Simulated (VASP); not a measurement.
Al4W3C4 (an interface model): single point with PBE

The system is Al4W3C4 (an interface model).

```
C W Al
1.0
     1.46024    2.52922    0.00000
    -2.92049    0.00000    0.00000
     0.00000    0.00000   29.33286
C W Al
4 3 4
Direct
  0.66667 0.33333 0.20455
  0.66667 0.33333 0.29355
  0.66667 0.33333 0.38845
  0.66667 0.33333 0.48035
  0.00000 0.00000 0.24189
  0.00000 0.00000 0.34103
  0.00000 0.00000 0.43932
  0.66667 0.33333 0.54685
  0.33333 0.66667 0.62478
  0.00000 0.00000 0.70409
  0.66667 0.33333 0.78312
```

The cell was built by a generator and needn't be a form met in nature.

| Quantity | Value |
| --- | --- |
| Program | VASP 6.6.1 |
| Task | single point |
| Functional | PBE |
| Potentials or basis | VASP PAW PBE potentials, release 64 (C, W_sv, Al) |
| Cutoff | 520 eV |
| k mesh | 21 × 21 × 1 |
| Occupations | methfessel-paxton, width 0.1 eV |
| Spin | no spin polarisation |

```yaml
Largest_force: 0.085 eV/Å
Band_gap_on_the_k_mesh: none (metal or under the smearing width)
```

Forces on the atoms (eV/Å):
```
C    0.000  0.000 -0.070
C    0.000  0.000 -0.039
C    0.000  0.000  0.018
C    0.000  0.000  0.037
W    0.000  0.000  0.035
W    0.000  0.000  0.018
W    0.000  0.000  0.005
Al   0.000  0.000 -0.029
Al   0.000  0.000  0.063
Al   0.000  0.000 -0.085
Al   0.000  0.000  0.046
```

Levels at points of the mesh, in eV from the Fermi level:
```csv
k point,band 32,band 33,band 34,band 35,band 36,band 37,band 38,band 39
"(0.00, 0.00, 0.00)",-1.42,-0.03,0.46,0.68,0.68,1.75,2.13,2.13
```

Wall time 25 min on 1 thread of Intel(R) Xeon(R) Platinum 8375C CPU @ 2.90GHz (Ice Lake) (shared host), peak memory 0.62 GiB.

The run has no spin-orbit coupling, so splittings on W are missing.
